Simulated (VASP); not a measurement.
Level of theory: PBE GGA, VASP's PBE PAW potentials (set 64) (plane waves; VASP).

A VASP calculation is set up with these files.

**POSCAR**
```
Na
1
   -2.1164390000     2.1164390000     2.1164390000
    2.1164390000    -2.1164390000     2.1164390000
    2.1164390000     2.1164390000    -2.1164390000
Na
1
Direct
  0.0000000000   0.0000000000   0.0000000000
```

File KPOINTS:
```
kpoints
0
G
9 9 9
0 0 0
```

**INCAR**
```
# general
SYSTEM = Na
PREC   = Accurate
ENCUT  = 300   # plane-wave cut-off (eV)
LREAL  = .FALSE.
LASPH  = .TRUE.   # aspherical one-centre terms

# electronic loop
EDIFF  = 1E-01
NELM   = 100   # most electronic steps
ALGO   = Normal   # blocked Davidson

# smearing
ISMEAR = 1
SIGMA  = 0.2   # width (eV)

# functional
GGA    = PE   # PBE

# ions
ISIF   = 2   # forces and stress, cell fixed

# output
LWAVE  = .FALSE.
LCHARG = .FALSE.
```

POTCAR, in this order: Na_pv (PBE.64 set). Program: vasp_std.

What VASP printed:

**OUTCAR**
```
 ion  position               nearest neighbor table
   1  0.000  0.000  0.000-
  LATTYP: Found a body centered cubic cell.
 ALAT       =     4.2328780000
 Subroutine PRICEL returns:
 Original cell was already a primitive cell.
 Subroutine GETGRP returns: Found 48 space group operations
The static configuration has the point symmetry O_h .
The dynamic configuration has the point symmetry O_h .
 Subroutine INISYM returns: Found 48 space group operations
 Subroutine IBZKPT returns following result:
 Found     35 irreducible k-points:

 Following reciprocal coordinates:
            Coordinates               Weight
  0.000000  0.000000  0.000000      1.000000
  0.111111  0.000000  0.000000     12.000000
  0.222222  0.000000  0.000000     12.000000
  0.333333  0.000000  0.000000     12.000000
  0.444444  0.000000  0.000000     12.000000
  0.111111  0.111111  0.000000     24.000000
  0.222222  0.111111 -0.000000     48.000000
  0.333333  0.111111 -0.000000     48.000000
  0.444444  0.111111  0.000000     24.000000
  0.222222  0.222222  0.000000     24.000000
  0.333333  0.222222  0.000000     48.000000
  0.333333  0.333333  0.000000      8.000000
  0.111111  0.111111  0.111111      8.000000
  0.222222  0.111111  0.111111     24.000000
  0.333333  0.111111  0.111111     24.000000
 -0.111111  0.111111  0.111111      6.000000
  0.222222  0.222222  0.111111     24.000000
  0.333333  0.222222  0.111111     24.000000
 -0.222222  0.222222  0.111111     24.000000
 -0.333333  0.333333  0.111111     24.000000
 -0.222222  0.333333  0.111111     24.000000
 -0.444444  0.444444  0.111111     24.000000
 -0.333333  0.444444  0.111111     48.000000
 -0.444444 -0.444444  0.111111     24.000000
 -0.333333 -0.444444  0.111111     24.000000
...
```

File OSZICAR:
```
       N       E                     dE             d eps       ncg     rms          rms(c)
DAV:   1     0.141988447658E+02    0.14199E+02   -0.31871E+03   525   0.542E+02
DAV:   2    -0.103152795819E+01   -0.15230E+02   -0.15232E+02   518   0.123E+02
DAV:   3    -0.131508066481E+01   -0.28355E+00   -0.28355E+00   679   0.220E+01
DAV:   4    -0.131646523925E+01   -0.13846E-02   -0.13846E-02   406   0.122E+00
DAV:   5    -0.131659118288E+01   -0.12594E-03   -0.12594E-03   280   0.374E-01    0.217E-01
DAV:   6    -0.131643911293E+01    0.15207E-03   -0.74281E-04   245   0.406E-01
   1 F= -.13164391E+01 E0= -.13164486E+01  d E =0.285432E-04
```

OUTCAR:
```
------------------------ aborting loop because EDIFF is reached ----------------------------------------
  FORCE on cell =-STRESS in cart. coord.  units (eV):
  Direction    XX          YY          ZZ          XY          YZ          ZX
  --------------------------------------------------------------------------------------
  Total       -0.0735036     -0.0735036     -0.0735036     -0.0000000      0.0000000     -0.0000000
  in kB       -3.1055754     -3.1055754     -3.1055754     -0.0000000      0.0000000     -0.0000000
  external PRESSURE =      -3.1055754 kB  Pullay stress =       0.0000000 kB
  volume of cell :       37.92
      direct lattice vectors                 reciprocal lattice vectors
    -2.116439000  2.116439000  2.116439000     0.000000000  0.236245883  0.236245883
     2.116439000 -2.116439000  2.116439000     0.236245883  0.000000000  0.236245883
     2.116439000  2.116439000 -2.116439000     0.236245883  0.236245883  0.000000000
 POSITION                                       TOTAL-FORCE (eV/Angst)
 -----------------------------------------------------------------------------------
      0.00000      0.00000      0.00000         0.000000     -0.000000      0.000000
 -----------------------------------------------------------------------------------
    total drift:                               -0.000000     -0.000000      0.000000
  FREE ENERGIE OF THE ION-ELECTRON SYSTEM (eV)
  ---------------------------------------------------
  free  energy   TOTEN  =        -1.3164391129 eV

  energy  without entropy=       -1.3164676562  energy(sigma->0) =       -1.31644863
```
(Selected blocks of OUTCAR.)

### OUTCAR
```
 val. band max:        0.1872067513   @ k =  -0.3333   0.4444   0.1111

 cond. band min:       0.3832555208   @ k =   0.4444   0.0000   0.0000


 Fermi energy:         0.2963145607

 k-point     1 :       0.0000    0.0000    0.0000
  band No.  band energies     occupation
      1     -24.4988      2.00000
      2     -24.4986      2.00000
      3     -24.4986      2.00000
      4      -2.9354      2.00000
      5      11.8759      0.00000
      6      11.8766      0.00000
      7      11.8772      0.00000

 k-point     2 :       0.1111    0.0000    0.0000
  band No.  band energies     occupation
      1     -24.5027      2.00000
      2     -24.5000      2.00000
      3     -24.4986      2.00000
      4      -2.7213      2.00000
      5       9.6726      0.00000
      6      10.8387      0.00000
      7      11.1787      0.00000

 k-point     3 :       0.2222    0.0000    0.0000
  band No.  band energies     occupation
      1     -24.5125      2.00000
      2     -24.5034      2.00000
      3     -24.4985      2.00000
      4      -2.0842      2.00000
      5       6.8843      0.00000
      6       9.6691      0.00000
      7      10.2804      0.00000

 k-point     4 :       0.3333    0.0000    0.0000
  band No.  band energies     occupation
      1     -24.5237      2.00000
      2     -24.5072      2.00000
      3     -24.4985      2.00000
      4      -1.0392      2.00000
      5       4.3913      0.00000
      6       8.8641      0.00000
      7       9.6521      0.00000

 k-point     5 :       0.4444    0.0000    0.0000
  band No.  band energies     occupation
      1     -24.5309      2.00000
      2     -24.5097      2.00000
      3     -24.4985      2.00000
      4       0.3833      0.33568
      5       2.2456     -0.00000
      6       8.4583      0.00000
      7       9.3369      0.00000

 k-point     6 :       0.1111    0.1111    0.0000
  band No.  band energies     occupation
      1     -24.5095      2.00000
...
```

At this cut-off the stress carries a Pulay error, which pulls relaxed volumes low.

The structure comes from a computed database's Na entry; how it stands against other phases isn't given here. The cell was not relaxed at this level. The run is one of a series of settings (EDIFF = 1E-01 against the base run), some of them coarse on purpose.
